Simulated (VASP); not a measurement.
Here is the system:

```
K2O
1.0
    0.00000     3.17433     3.17433
    3.17433     0.00000     3.17433
    3.17433     3.17433     0.00000
K O
2 1
Direct
  0.25000   0.25000   0.25000
  0.75000   0.75000   0.75000
  0.00000   0.00000   0.00000
```

The numbers are results of PBEsol GGA, VASP's PBE PAW potentials (set 64) (plane waves; VASP), not measurements. Settings: 650 eV cut-off, 6×6×6 Γ-centred mesh, Gaussian smearing of 0.050 eV, potentials K_sv O.

Give the elastic stiffness tensor with the ions relaxed (GPa, in the frame of the cell).

```
      xx    yy    zz   yz   xz   xy
--  ----  ----  ----  ---  ---  ---
xx  67.4  12.8  12.8  0.0  0.0  0.0
yy  12.8  67.4  12.8  0.0  0.0  0.0
zz  12.8  12.8  67.4  0.0  0.0  0.0
yz   0.0   0.0   0.0  9.0  0.0  0.0
xz   0.0   0.0   0.0  0.0  9.0  0.0
xy   0.0   0.0   0.0  0.0  0.0  9.0
```

Predict the Hill bulk modulus, Hill shear modulus, Young's modulus, Poisson's ratio.

Hill bulk modulus: 31.0 GPa
Hill shear modulus: 14.3 GPa
Young's modulus: 37.1 GPa
Poisson's ratio: 0.300

The compound is K2O in the antifluorite structure. It was relaxed first.
